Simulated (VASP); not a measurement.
These are PBE GGA, VASP's PBE PAW potentials (set 64) (plane waves; VASP) values and carry that method's errors.

VASP ran on this input.

KPOINTS:
```
Automatic mesh
0
Gamma
7 7 4
0 0 0
```

INCAR:
```
SYSTEM = SnS2
PREC = Accurate; ENCUT = 500; LREAL = F
LASPH = T
EDIFF = 1E-6; NELM = 100; ALGO = Normal
LMAXMIX = 4
ISMEAR = 0; SIGMA = 0.05
GGA = PE
IBRION = 2; NSW = 40; ISIF = 3
EDIFFG = -0.02
LWAVE = F; LCHARG = F
```

**POSCAR**
```
SnS2
1.0
  1.8501907963  -3.2046247497   0.0000000000
  1.8501907963   3.2046247497   0.0000000000
  0.0000000000   0.0000000000   6.8363605187
Sn S
1 2
Cartesian
  0.0000000000   0.0000000000   0.0000000000
  1.8501907963   1.0682103863   1.4775551272
  1.8501907963  -1.0682103863   5.3588053915
```

POTCAR, in this order: Sn_d S (PBE.64 set). Program: vasp_std.

Without a dispersion term in the relaxation, distances and binding between the weakly bound layers, chains or molecules are unreliable, and so is what depends on them.

**Question.** Estimate the energy per atom (σ→0).

**Answer.** 
```yaml
energy per atom (σ→0): -4.407 eV/atom
```

### OSZICAR
```
...
DAV:   6    -0.132442401309E+02    0.49568E+00   -0.12481E+00  1439   0.124E+01    0.597E+00
DAV:   7    -0.132216886103E+02    0.22552E-01   -0.29569E-01  1286   0.378E+00    0.192E+00
DAV:   8    -0.132209179111E+02    0.77070E-03   -0.28516E-02  1285   0.181E+00    0.611E-01
DAV:   9    -0.132213967866E+02   -0.47888E-03   -0.24980E-03  1258   0.431E-01    0.142E-01
DAV:  10    -0.132213995156E+02   -0.27291E-05   -0.31467E-04  1432   0.153E-01    0.770E-02
DAV:  11    -0.132214596256E+02   -0.60110E-04   -0.93074E-05  1113   0.638E-02    0.234E-02
DAV:  12    -0.132214588313E+02    0.79435E-06   -0.36716E-06  1269   0.150E-02
   1 F= -.13221459E+02 E0= -.13221459E+02  d E =-.132215E+02
```

The compound is SnS2 in the 1T layered structure. It was relaxed first, which changed the volume by +19 %.
